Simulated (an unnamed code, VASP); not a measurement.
# Zn5Se2S3 in two plane-wave programs, part 2 of 2

Aim: how closely do two programs agree when they are given the same cell, functional and k mesh? The cell is invented: As first built, before any earlier steps moved the atoms or strained the cell (in the runner's words): Se for half of the S in the ZnS structure of space group R3m. It may not be a known or stable phase. The cell is taken from a series of runs on this material, whose earlier steps may have relaxed, scaled, displaced or heated it; both programs get it as it stands.

VASP 6.6.1 and the unnamed code.

So far. Step 2 (VASP: single point, PBE): The run ends at a pressure of -0.05 GPa, with forces up to 0.012 eV/Å.

## 5. VASP: single point, LDA

Level of this step: LDA; plane waves and PAW (Zn, S, Se); invented cell (VASP).

With cell and atoms fixed, the geometry can't cause a difference; cores, projectors, grids and the points listed under the comparison can.

INCAR

```
SYSTEM = Zn5Se2S3
PREC = Accurate
ENCUT = 400
EDIFF = 1E-06
NELM = 120
ISMEAR = 0
SIGMA = 0.01
LREAL = .FALSE.
ALGO = Normal
GGA = PW92
NBANDS = 55
LORBIT = 11
LWAVE = .FALSE.
LCHARG = .FALSE.
ISIF = 2
LASPH = .TRUE.
GGA_COMPAT = .FALSE.
EFERMI = MIDGAP
KPAR = 2
```

POSCAR

```
Zn5Se2S3
1.0
    3.9275347800      0.0000000000      0.0000000000
    1.9637673900      3.4013448940      0.0000000000
    1.9637673900     -1.1337816310     16.0982367330
Zn S Se
5 3 2
Direct
    0.2002885778      0.3998557111      0.1995671333
    0.7265703852      0.1367148074      0.4101444222
    0.9310768234      0.5344615883      0.6033847649
    0.0071326572      0.9964336714      0.9893010142
    0.4688484738      0.2655757631      0.7967272893
    0.1047391220      0.9476304390      0.8428913170
    0.5666882214      0.2166558893      0.6499676679
    0.0291007720      0.4854496140      0.4563488420
    0.3027578948      0.3486210526      0.0458631578
    0.8294790724      0.0852604638      0.2557813914
```

KPOINTS

```
Automatic mesh
0
Gamma
8 8 8
0 0 0
```

The projector-augmented-wave data sets are Zn, S and Se (LDA family, release 64).

Launch:

```sh
> mpirun -np 2 vasp_std
```

Numbers of over 12 decimals in the logs are rounded to 6 here.

What it wrote:

```text
[banner, memory and clock lines left out]
running    2 mpi-ranks, on    1 nodes
[...]
|                                                                             |
|               ----> ADVICE to this user running VASP <----                  |
|                                                                             |
|     You enforced a specific xc type in the INCAR file but a different       |
|     [... a line on the potential file left out ...]
|     I HOPE YOU KNOW WHAT YOU ARE DOING!                                     |
|                                                                             |

 LDA part: xc-table for (Slater(with rela. corr.)+PW92), standard interpolation
 POSCAR, INCAR and KPOINTS ok, starting setup
[...]
entering main loop
       N       E                     dE             d eps       ncg     rms          rms(c)
DAV:   1     0.660202827140E+03    0.66020E+03   -0.34906E+04  7150   0.161E+03
DAV:   2     0.518405788688E+02   -0.60836E+03   -0.58630E+03  7174   0.395E+02
DAV:   3    -0.365507045666E+02   -0.88391E+02   -0.87005E+02  8001   0.144E+02
DAV:   4    -0.407346788289E+02   -0.41840E+01   -0.41651E+01  8414   0.318E+01
[...]
DAV:  13    -0.388937109299E+02    0.16353E-05   -0.90826E-05  9542   0.952E-02    0.231E-02
DAV:  14    -0.388937117772E+02   -0.84723E-06   -0.15555E-05  8380   0.272E-02    0.199E-02
DAV:  15    -0.388937119401E+02   -0.16293E-06   -0.55342E-06  8252   0.357E-02
   1 F= -.38893712E+02 E0= -.38893712E+02  d E =0.000000E+00
```

Hardware: 2 MPI ranks of AMD EPYC 9R45 (Zen 5), shared host.

OUTCAR, selected parts (step 5):

```text
  Total       -7.5561361     -7.5561361     -7.5588858      0.0000000     -0.0000000      0.0000000
  in kB      -56.2938995    -56.2938995    -56.3143851      0.0000000     -0.0000000      0.0000000
  external PRESSURE =     -56.3007280 kB  Pullay stress =       0.0000000 kB

 POSITION                                       TOTAL-FORCE (eV/Angst)
 -----------------------------------------------------------------------------------
      1.96377      1.13378      3.21268        -0.000000      0.000000      0.058169
      3.92753      0.00000      6.60260         0.000000      0.000000      0.005039
      5.89130      1.13378      9.71343         0.000000     -0.000000     -0.024514
      3.92753      2.26756     15.92600         0.000000      0.000000      0.019349
      3.92753      0.00000     12.82590         0.000000     -0.000000     -0.036050
      3.92753      2.26756     13.56906        -0.000000      0.000000      0.030366
      3.92753      0.00000     10.46333         0.000000      0.000000      0.032983
      1.96377      1.13378      7.34641         0.000000      0.000000      0.025839
      1.96377      1.13378      0.73832        -0.000000     -0.000000     -0.051490
      3.92753      0.00000      4.11763        -0.000000     -0.000000     -0.059691
 -----------------------------------------------------------------------------------
    total drift:                                0.000094     -0.000054      0.002580

  FREE ENERGIE OF THE ION-ELECTRON SYSTEM (eV)
  ---------------------------------------------------
  free  energy   TOTEN  =       -38.8937119401 eV

  energy  without entropy=      -38.8937119401  energy(sigma->0) =      -38.89371194

[... 2 parts as in an earlier step ...]

[... 1 further part left out ...]
[key lines of the parts left out:]
E-fermi :   2.3800
```

The run ends at a pressure of -5.63 GPa, with forces up to 0.060 eV/Å.

## 6. The unnamed code: single point, LDA

The same cell, functional (in two slightly different forms) and mesh now go to the unnamed code, which takes its cutoff from its data sets.

The cell is taken from a series of runs on this material, whose earlier steps may have relaxed, scaled, displaced or heated it; both programs get it as it stands.

input.yaml

```yaml
crystal:
  lattice:
    - [3.92753478, 0.0, 0.0]
    - [1.96376739, 3.401344894, 0.0]
    - [1.96376739, -1.133781631, 16.098236733]
  atoms:
    - { symbol: Zn, position: [0.2002885778, 0.3998557111, 0.1995671333] }
    - { symbol: Zn, position: [0.7265703852, 0.1367148074, 0.4101444222] }
    - { symbol: Zn, position: [0.9310768234, 0.5344615883, 0.6033847649] }
    - { symbol: Zn, position: [0.0071326572, 0.9964336714, 0.9893010142] }
    - { symbol: Zn, position: [0.4688484738, 0.2655757631, 0.7967272893] }
    - { symbol: S, position: [0.104739122, 0.947630439, 0.842891317] }
    - { symbol: S, position: [0.5666882214, 0.2166558893, 0.6499676679] }
    - { symbol: Se, position: [0.3027578948, 0.3486210526, 0.0458631578] }
    - { symbol: S, position: [0.029100772, 0.485449614, 0.456348842] }
    - { symbol: Se, position: [0.8294790724, 0.0852604638, 0.2557813914] }
kpoints:
  mp_grid: { grid: [8, 8, 8] }
scf:
  occupations: { method: fixed }
hamiltonian:
  xc: lda
output:
  eigenvalues: true
  transmission:
    leads: [[0, 0]]
    kpoints: [[0.0, 0.0], [0.5, 0.0]]
    e_range: [-1.0, 2.11]
    de: 0.05
```

Launch:

```sh
> dft run input.yaml --threads 2 --pin off --max-ram 4096MiB --backend cpu --events-out ev --progress --plain --runs-dir out
```

What it wrote:

```text
[...]
Crystal: 10 atoms, lattice volume = 215.055 Å³
Basis set: ecut = 420 eV, 4247 PW (Γ)
Bands: 66, of which v1, the nominal top of the filled ones, is band 55 counted from 1 (54 counted from 0)
Symmetry: 6 space group operations
[...]
k-points: 65 of 512 (time reversal used)
[...]
crystal 0  : Zn5S3Se2, at the sites [0, 0], period 16.0982 Å: whole cells are its period
[...]
channels       : 0.000000e0 a spin
    conductance    : none, the energies end too early or step too widely for 300 K: set another output.transmission.e_range or a lower de, or, where they end at an eighth of basis.ecutwfc, a higher one
    slowest decay  : 0.1001 /Å at (0.0000, 0.0000)
[key lines of the parts left out:]
SCF converged after 9 iterations
Free energy (F): -29613.539970 eV
Fermi energy:    5.870206 eV
```

Run time: 56 s. Hardware: 2 threads of Arm Neoverse V2, shared host; peak memory 0.85 GiB.

## 7. Comparison

What differs besides the data sets and the points named for the pairs above, as far as they apply: the data sets hold 110 valence electrons in the unnamed code (on its default PAW (the set named soft_2) files) and 90 in VASP; VASP's log shows a relativistic correction to its local exchange, the unnamed code's none. Total energies have different zeros and are not compared.

Both answers:

```csv
quantity,unnamed code,VASP,difference
gap on the k mesh (eV),1.110,1.136,-0.026
```

A gap on the mesh is an upper bound, since the band edges may lie between its points.

## 8. Outcome

| Property | Result |
| --- | --- |
| difference in gap on the k mesh (single point, PBE) | 0.0022 eV |
| difference in gap on the k mesh (single point, LDA) | -0.026 eV |

In words: The difference in gap on the k mesh is -0.026 eV (single point, LDA), within the 0.08 eV picked in this series as the mark of a large difference. The data sets hold unlike numbers of valence electrons (110 in the unnamed code and 90 in VASP), so part of the differences may come from the potentials. How closely two codes agree says nothing of how well the functional describes the real material.

[Lines on the potential files, build, host, timing and source positions are cut from VASP's logs without a mark.]

[Logs are printed without paths, hosts, clocks, repeated set-up lines and the standing remarks that a program may print on its own settings, such as how far it seeks lower states.]

[Hosts, paths, dates, database ids (printed as entryN), source tags and the programs' standing remarks are cut or masked in the printed files.]

[VASP runs that did not converge can be left out without a line of their own.]
